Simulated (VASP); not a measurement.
An input for the unnamed code (written as the equivalent of a VASP run, and not itself run):

Unnamed-code input:
```yaml
crystal:
  lattice:
    - [4.5129646, 0.0000000, 0.0000000]
    - [-2.2564823, 3.9083418, 0.0000000]
    - [0.0000000, 0.0000000, 5.2673068]
  atoms:
    - { symbol: Na, position: [0.3333330, 0.6666670, 0.7201273] }
    - { symbol: Na, position: [0.6666670, 0.3333330, 0.2798727] }
    - { symbol: Pd, position: [0.0000000, 0.0000000, 0.0000000] }
    - { symbol: C, position: [0.0000000, 0.0000000, 0.6203974] }
    - { symbol: C, position: [0.0000000, 0.0000000, 0.3796026] }
kpoints:
  mp_grid: { grid: [4, 4, 4] }
hamiltonian:
  xc: pbe
  pseudopotentials: { kind: paw }
scf:
  occupations: { method: gaussian, width: 0.05 }
  max_iter: 100
output: { forces: true, stress: true, eigenvalues: true }
```

### Question
Write the VASP files for the same calculation (PBE).

### Answer
Several could match; the one computed here: 
POSCAR:
```
Na2PdC2
4.5129650
  0.9999999200   0.0000000000   0.0000000000
 -0.4999999600   0.8660252847   0.0000000000
  0.0000000000   0.0000000000   1.1671499425
Na Pd C
2 1 2
Cartesian
 -0.0000005000   0.5773504785   0.8404965020
  0.5000004600   0.2886748062   0.3266534405
  0.0000000000   0.0000000000   0.0000000000
  0.0000000000   0.0000000000   0.7240967648
  0.0000000000   0.0000000000   0.4430531778
```

KPOINTS:
```
K-points
0
G
  4 4 4
0 0 0
```

INCAR:
```
# general
SYSTEM   =  Na2PdC2
PREC     =  Accurate
ENCUT    =  500
LREAL    =  .FALSE.
LASPH    =  .TRUE.

# electronic loop
EDIFF    =  1E-6
NELM     =  100
ALGO     =  Normal
LMAXMIX  =  4

# smearing
ISMEAR   =  0
SIGMA    =  0.05

# functional
GGA      =  PE

# output
LWAVE    =  .TRUE.
LCHARG   =  .FALSE.
```

POTCAR, in this order: Na_pv Pd C (PBE.64 set). Program: vasp_std.

What does not carry over: each code has its own PAW files, so the cut-off isn't converted (ENCUT is set for VASP's; basis.ecutwfc is left out, and the unnamed code then takes the one that its files recommend); the unnamed code stops its SCF on the density residual and VASP on the energy change (EDIFF).

The structure comes from a computed database's Na2PdC2 entry (P-3m1); how it stands against other phases isn't given here. It was relaxed first.
